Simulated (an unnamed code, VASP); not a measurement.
# BAs (BAs, zinc blende at a = 4.748 A): VASP beside the unnamed code

Wanted: the spread between two codes on one cell, functional and k mesh. The cell is taken from a series of runs on this material, whose earlier steps may have relaxed, scaled, displaced or heated it; both programs get it as it stands.

Program: the unnamed code. Level of theory: plane waves, with VASP 6.6.1 beside it; LDA. Results are calculated unless marked as measured.

### Step 1. Starting point

Symmetry: F-43m, No. 216, cubic system. Conventional cell: a = 4.748 Å, b = 4.748 Å, c = 4.748 Å, α = 90.00°, β = 90.00°, γ = 90.00°. Nearest to B lie 4 As at 2.06 Å. Nearest to As lie 4 B at 2.06 Å. Farther neighbours are not listed.

Structure file:

```
B As
1.0
     4.74800    0.00000    0.00000
     0.00000    3.35734    0.00000
     0.00000    0.00000    3.35734
B As
2 2
Direct
  0.00000 0.00000 0.00000
  0.50000 0.50000 0.50000
  0.25000 0.50000 0.00000
  0.75000 0.00000 0.50000
```

### Step 2. VASP: single point, LDA

With cell and atoms fixed, the geometry can't cause a difference; cores, projectors, grids and the points listed under the comparison can.

Lines of VASP's logs that name or quote its potential files are left out.

INCAR

```
SYSTEM = BAs
PREC = Accurate
ENCUT = 420
EDIFF = 1E-06
NELM = 120
ISMEAR = -1
SIGMA = 0.02
LREAL = .FALSE.
ALGO = Normal
GGA = PW92
NBANDS = 14
LORBIT = 11
LWAVE = .FALSE.
LCHARG = .FALSE.
ISIF = 2
LASPH = .TRUE.
GGA_COMPAT = .FALSE.
EFERMI = MIDGAP
```

POSCAR

```
BAs
1.0
    4.7480000000      0.0000000000      0.0000000000
    0.0000000000      3.3573429971      0.0000000000
    0.0000000000      0.0000000000      3.3573429971
B As
2 2
Direct
    0.0000000000      0.0000000000      0.0000000000
    0.5000000000      0.5000000000      0.5000000000
    0.2500000000      0.5000000000      0.0000000000
    0.7500000000      0.0000000000      0.5000000000
```

KPOINTS

```
Automatic mesh
0
Gamma
6 8 8
0 0 0
```

The projector-augmented-wave data sets are B and As (LDA family, release 64).

The run is started by

```
$ mpirun -np 1 vasp_std
```

Numbers of over 12 decimals in the logs are rounded to 6 here.

The log of the run:

```text
[banner, memory and clock lines left out]
running    1 mpi-ranks, on    1 nodes
 distrk:  each k-point on    1 cores,    1 groups
 distr:  one band on    1 cores,    1 groups

 POSCAR found type information on POSCAR B As
 POSCAR found :  2 types and       4 ions
|                                                                             |
|               ----> ADVICE to this user running VASP <----                  |
|                                                                             |
|     You enforced a specific xc type in the INCAR file but a different       |
|     [... a line on the potential file left out ...]
|     I HOPE YOU KNOW WHAT YOU ARE DOING!                                     |
|                                                                             |

 LDA part: xc-table for (Slater(with rela. corr.)+PW92), standard interpolation
 POSCAR, INCAR and KPOINTS ok, starting setup
 FFT: planning ... GRIDC
 FFT: planning ... GRID_SOFT
 FFT: planning ... GRID
 WAVECAR not read
 entering main loop
       N       E                     dE             d eps       ncg     rms          rms(c)
DAV:   1     0.322128742869E+02    0.32213E+02   -0.59917E+03  1680   0.847E+02
DAV:   2    -0.247753542935E+02   -0.56988E+02   -0.51862E+02  2324   0.145E+02
DAV:   3    -0.273610027548E+02   -0.25856E+01   -0.25694E+01  2220   0.315E+01
DAV:   4    -0.273781584611E+02   -0.17156E-01   -0.17150E-01  1908   0.284E+00
DAV:   5    -0.273783418260E+02   -0.18336E-03   -0.18334E-03  2208   0.263E-01    0.728E+00
DAV:   6    -0.260450310498E+02    0.13333E+01   -0.19229E+00  1950   0.836E+00    0.349E+00
DAV:   7    -0.258809569198E+02    0.16407E+00   -0.38540E-01  2148   0.362E+00    0.123E+00
DAV:   8    -0.258537446339E+02    0.27212E-01   -0.35842E-02  1944   0.122E+00    0.176E-01
DAV:   9    -0.258534707341E+02    0.27390E-03   -0.19734E-03  2082   0.311E-01    0.638E-02
DAV:  10    -0.258534928617E+02   -0.22128E-04   -0.30151E-04  1962   0.936E-02    0.291E-02
DAV:  11    -0.258534895246E+02    0.33371E-05   -0.17847E-05  2094   0.304E-02    0.150E-02
DAV:  12    -0.258534890886E+02    0.43597E-06   -0.29896E-06  1846   0.940E-03
   1 F= -.25853489E+02 E0= -.25853489E+02  d E =-.175821E-13
```

OUTCAR, selected parts (step 2):

```text
ion  position               nearest neighbor table
   1  0.000  0.000  0.000-   3 2.06   4 2.06   4 2.06   3 2.06
   2  0.500  0.500  0.500-   3 2.06   4 2.06   3 2.06   4 2.06
   3  0.250  0.500  0.000-   1 2.06   2 2.06   2 2.06   1 2.06
   4  0.750  0.000  0.500-   1 2.06   2 2.06   1 2.06   2 2.06

  LATTYP: Found a simple tetragonal cell.
 ALAT       =     3.3573429971
 C/A-ratio  =     1.4142135624

 Subroutine GETGRP returns: Found  8 space group operations
 (whereof  8 operations were pure point group operations)

The static configuration has the point symmetry D_2d.

 Found     60 irreducible k-points:

   k-points           NKPTS =     60   k-points in BZ     NKDIM =     60   number of bands    NBANDS=     14

   dimension x,y,z NGX =    32 NGY =   24 NGZ =   24
   dimension x,y,z NGXF=    64 NGYF=   48 NGZF=   48

   ENCUT  =  420.0 eV  30.87 Ry    5.56 a.u.   7.93  5.61  5.61*2*pi/ulx,y,z

   NELECT =      16.0000    total number of electrons

 k-points in reciprocal lattice and weights: Automatic mesh
   0.00000000  0.00000000  0.00000000       0.003
   0.16666667  0.00000000  0.00000000       0.005
   0.33333333  0.00000000  0.00000000       0.005
   0.50000000  0.00000000  0.00000000       0.003
   0.00000000  0.12500000  0.00000000       0.010
   0.16666667  0.12500000  0.00000000       0.021
   0.33333333  0.12500000  0.00000000       0.021
   0.50000000  0.12500000  0.00000000       0.010
   0.00000000  0.25000000  0.00000000       0.010
[...]
0.33333333  0.50000000  0.50000000       0.005
   0.50000000  0.50000000  0.50000000       0.003

 average (electrostatic) potential at core
       1 -31.7188       2 -31.7188       3 -51.8134       4 -51.8134

 E-fermi :   6.9240

 k-point     1 :       0.0000    0.0000    0.0000
  band No.  band energies     occupation
    ...
      4       2.2151      2.00000
      5       2.2151      2.00000
      6       6.3663      2.00000
      7       6.3665      2.00000
      8       6.3665      2.00000
      9       7.6936      0.00000
     10       7.7636      0.00000
     11       9.6412      0.00000
     12       9.6413      0.00000
     13       9.6413      0.00000
    ...

 k-point     2 :       0.1667    0.0000    0.0000
  band No.  band energies     occupation
    ...
      4       2.3746      2.00000
      5       2.3746      2.00000
      6       5.6653      2.00000
      7       5.7290      2.00000
      8       5.7290      2.00000
      9       7.4815      0.00000
     10       8.3698      0.00000
     11       9.2451      0.00000
     12      10.4428      0.00000
     13      10.4428      0.00000
    ...

 k-point     3 :       0.3333    0.0000    0.0000
  band No.  band energies     occupation
    ...
      4       2.8472      2.00000
      5       2.8472      2.00000
      6       4.1199      2.00000
      7       4.6208      2.00000
      8       4.6208      2.00000
      9       7.5812      0.00000
     10       8.5709      0.00000
     11       9.4364      0.00000
     12      12.0295      0.00000
     13      12.0295      0.00000
    ...

  Total       -0.2289259     -0.2135317     -0.2135317      0.0000000      0.0000000      0.0000000
  in kB       -6.8533579     -6.3925004     -6.3925004      0.0000000      0.0000000      0.0000000
  external PRESSURE =      -6.5461196 kB  Pullay stress =       0.0000000 kB

  energy-cutoff  :      420.00
  volume of cell :       53.52
      direct lattice vectors                 reciprocal lattice vectors
     4.748000000  0.000000000  0.000000000     0.210614996  0.000000000  0.000000000
     0.000000000  3.357342997  0.000000000     0.000000000  0.297854583  0.000000000
     0.000000000  0.000000000  3.357342997     0.000000000  0.000000000  0.297854583

 POSITION                                       TOTAL-FORCE (eV/Angst)
 -----------------------------------------------------------------------------------
      0.00000      0.00000      0.00000         0.000000     -0.000000     -0.000000
      2.37400      1.67867      1.67867         0.000000      0.000000      0.000000
      1.18700      1.67867      0.00000        -0.000000     -0.000000     -0.000000
      3.56100      0.00000      1.67867        -0.000000     -0.000000     -0.000000
 -----------------------------------------------------------------------------------
    total drift:                               -0.000000     -0.000000     -0.000000

  FREE ENERGIE OF THE ION-ELECTRON SYSTEM (eV)
  ---------------------------------------------------
  free  energy   TOTEN  =       -25.8534890886 eV

  energy  without entropy=      -25.8534890886  energy(sigma->0) =      -25.85348909

 total charge
# of ion       s       p       d       tot
------------------------------------------
    1        0.653   1.200   0.000   1.854
    2        0.653   1.200   0.000   1.854
    3        1.179   1.690   0.090   2.959
    4        1.179   1.690   0.090   2.959
--------------------------------------------------
tot          3.664   5.781   0.180   9.625

[... 3 further parts left out ...]
```

The run ends at a pressure of -0.65 GPa.

### Step 3. The unnamed code: single point, LDA

The unnamed code runs on its default PAW (the set named soft_2) files.

The same cell, functional (in two slightly different forms), mesh and smearing now go to the unnamed code, which takes its cutoff from its data sets.

input.yaml

```yaml
crystal:
  lattice:
    - [4.748, 0.0, 0.0]
    - [0.0, 3.3573429971, 0.0]
    - [0.0, 0.0, 3.3573429971]
  atoms:
    - { symbol: B, position: [0.0, 0.0, 0.0] }
    - { symbol: As, position: [0.25, 0.5, 0.0] }
    - { symbol: B, position: [0.5, 0.5, 0.5] }
    - { symbol: As, position: [0.75, 0.0, 0.5] }
kpoints:
  mp_grid: { grid: [6, 8, 8] }
hamiltonian:
  xc: lda
scf:
  occupations: { method: fermi_dirac, width: 0.02 }
  convergence: { dr2_threshold: 1.0e-08 }
output:
  eigenvalues: true
checkpoint:
  write: az.a.run
  compress: false
  write_wavefunctions: false
```

The run is started by

```
$ dft run input.yaml --threads 4 --pin off --max-ram 8192MiB --backend cpu --events-out ev --progress --plain --runs-dir out
```

The log of the run:

```text
Engine: dft, aarch64-unknown-linux-gnu
Pseudopotentials: kind: paw
Pseudopotential: B, paw, valence charge 3, recommended cutoff 420 eV (normal), B.paw
Pseudopotential: As, paw, valence charge 15, recommended cutoff 420 eV (normal), As.paw
Functional definition: SPW92
  exchange = slater_x
  correlation = pw_c
Crystal: 4 atoms, lattice volume = 53.518 Å³
Basis set: ecut = 420 eV, 1055 PW (Γ)
Bands: 22, of which v1, the nominal top of the filled ones, is band 18 counted from 1 (17 counted from 0)
Symmetry: 16 space group operations
Space group: F-43m (ITA 216), of the structure as read, at distance tolerance 3.8e-5 Å
k-points: 60 of 384 (time reversal used)
Non-local potential: B, projectors of the file, l = 0: 2, l = 1: 2, l = 2: 1
Non-local potential: As, projectors of the file, l = 0: 2, l = 1: 2, l = 2: 3, l = 3: 1
PAW form: soft (Blöchl's): semilocal exchange-correlation on the pseudo side does not see the compensation charge
PAW frozen core: B, regenerated for the run's functional, and the local potential with it (the file was generated under x = pbe(κ = 0.804, μ = 0.219515), c = pbe(β = 0.066725))
PAW frozen core: As, regenerated for the run's functional, and the local potential with it (the file was generated under x = pbe(κ = 0.804, μ = 0.219515), c = pbe(β = 0.066725))
PAW one-centre angular grid: B, 110 points (default); XC on 64 Gauss nodes
PAW one-centre angular grid: As, 590 points (default); XC on 64 Gauss nodes
Initial density: superposition of atomic densities (neutral atoms: chi_scale 0, normalization atom), corrected by the library's trained network
Initial wavefunctions: pseudopotential atomic-orbital guess
Functional: x = slater, c = lda
SCF iter   1: F=—  HF=-9847.063570 eV  |F-HF|=—  |Δ(HF+E_count)|=         —  Δρ=7.10e-3  dr2=2.61e-2  ethr=1.77e-3  ⟨swp⟩=6.0  Hψ=5612  notcnv=0
preconditioner: auto → none  [insulator: Δε(μ)=1.114 eV  Ē_g=10.637 eV  σ=0.020 eV  W_gap=1.00  n_scr=14 (ndim 8)  ℏωp=20.3 eV  f_vac=0.000  D(μ)=0.00/eV (n_scr^D=0)  ε∞_Penn≈4.6]
SCF iter   2: F=—  HF=-9847.054566 eV  |F-HF|=—  |Δ(HF+E_count)|=   9.00e-3  Δρ=2.05e-3  dr2=1.07e-3  ethr=7.26e-5  ⟨swp⟩=2.2  Hψ=2381  notcnv=0
SCF iter   3: F=—  HF=-9847.054079 eV  |F-HF|=—  |Δ(HF+E_count)|=   4.87e-4  Δρ=9.84e-4  dr2=2.20e-4  ethr=2.98e-6  ⟨swp⟩=2.0  Hψ=2641  notcnv=0
SCF iter   4: F=—  HF=-9847.054041 eV  |F-HF|=—  |Δ(HF+E_count)|=   3.77e-5  Δρ=3.81e-4  dr2=2.95e-5  ethr=6.10e-7  ⟨swp⟩=2.0  Hψ=1803  notcnv=0
SCF iter   5: F=—  HF=-9847.054033 eV  |F-HF|=—  |Δ(HF+E_count)|=   8.30e-6  Δρ=8.14e-5  dr2=1.34e-6  ethr=8.21e-8  ⟨swp⟩=2.6  Hψ=2367  notcnv=0
SCF iter   6: F=—  HF=-9847.054032 eV  |F-HF|=—  |Δ(HF+E_count)|=   1.24e-6  Δρ=6.49e-6  dr2=8.00e-9  ethr=2.78e-11  ⟨swp⟩=1.9  Hψ=4071  notcnv=0
SCF iter   7: F=-9847.054032 eV  HF=-9847.054032 eV  |F-HF|=2.36e-11  |Δ(HF+E_count)|=  6.40e-10  Δρ=4.97e-7  dr2=4.66e-11  ethr=2.22e-11  ⟨swp⟩=1.0  Hψ=3939  notcnv=0
SCF 1 converged in 7 iterations: F = -9847.054032 eV  dr2 = 4.66e-11
  greatest PAW one-centre occupation: 0.999 electrons in one spin orbital (limit 2), on the As atom at site 3 (counted from 0), in its partial waves of l = 2
SCF converged after 7 iterations
Free energy (F): -9847.054032 eV
Harris-Foulkes:  -9847.054032 eV  (|F-HF|=2.36e-11)
Internal energy: -9847.054032 eV  (E = F + TS)
E sigma→0 (E₀):  -9847.054032 eV
Fermi energy:    11.689216 eV
--- Per-component energies (eV) ---
  E_band       = -423.652836
  E_kinetic    = 306.843165
  E_local      = -3373.976213  (includes V_loc(G=0)·N_el)
  E_nonlocal   = -1303.882741
  E_hartree    = 1870.790195
  E_xc         = -222.743342
  E_vxc        = -236.587876  (∫ρ·V_xc dr)
  E_paw        = -3655.695751  (= ΣΔE_a)
  E_vpaw       = 442.370391  (= ΣTr[D̂ρ^β])
  E_aug_tail   = 0.000018  (compensation charges beyond the density's cutoff)
  E_ewald      = -3472.631492
  E_core_change = 4.242129  (= ΣΔE_core)
  E_smearing   = -0.000000  (= −TS)
  E_closure    = 0.000000  (closes the sum)
  Σ components = -9847.054032   (vs F -9847.054032, Δ=0.00e0)
--- Band table (eV; the first three rows and the last of 60) ---
  k-point 0: bands = [... 14 lower, 6.9881, 11.1333, 11.1335, 11.1335, 12.4583, 12.5440, 14.4100, 14.4101]
  k-point 1: bands = [... 14 lower, 7.1428, 9.8944, 10.3656, 11.0199, 12.6592, 13.8828, 14.5959, 14.6375]
  k-point 2: bands = [... 14 lower, 7.5920, 7.8639, 8.8441, 10.6445, 13.1207, 15.0070, 15.1486, 15.9545]
  k-point 59: bands = [... 14 lower, 5.5252, 5.5252, 5.8266, 5.8266, 16.3392, 16.3392, 17.0892, 17.0892]
```

The job ended after 1.5 s (4 threads of Arm Neoverse V2, shared host; peak memory 0.52 GiB).

### Step 4. Side by side

Known differences besides the potentials themselves: the data sets hold 36 valence electrons in the unnamed code (on its default PAW (the set named soft_2) files) and 16 in VASP; VASP's log shows a relativistic correction to its local exchange, the unnamed code's none. Total energies have different zeros and are not compared.

The two programs side by side:

```csv
quantity,unnamed code,VASP,difference
gap on the k mesh (eV),1.119,1.115,+0.004
```

A gap on the mesh is an upper bound, since the band edges may lie between its points.

### Step 5. Summary of results

| Item | Value |
| --- | --- |
| difference in gap on the k mesh (single point, LDA) | 0.0042 eV |

What this shows: The difference in gap on the k mesh is 0.0042 eV (single point, LDA), within the 0.08 eV picked in this series as the mark of a large difference. The data sets hold unlike numbers of valence electrons (36 in the unnamed code and 16 in VASP), so part of the differences may come from the potentials. How closely two codes agree says nothing of how well the functional describes the real material.

[Lines on the potential files, build, host, timing and source positions are cut from VASP's logs without a mark.]

[Logs are printed without paths, hosts, clocks, repeated set-up lines and the standing remarks that a program may print on its own settings, such as how far it seeks lower states.]

[Hosts, paths, dates, database ids (printed as entryN), source tags and the programs' standing remarks are cut or masked in the printed files.]

[VASP runs that did not converge can be left out without a line of their own.]
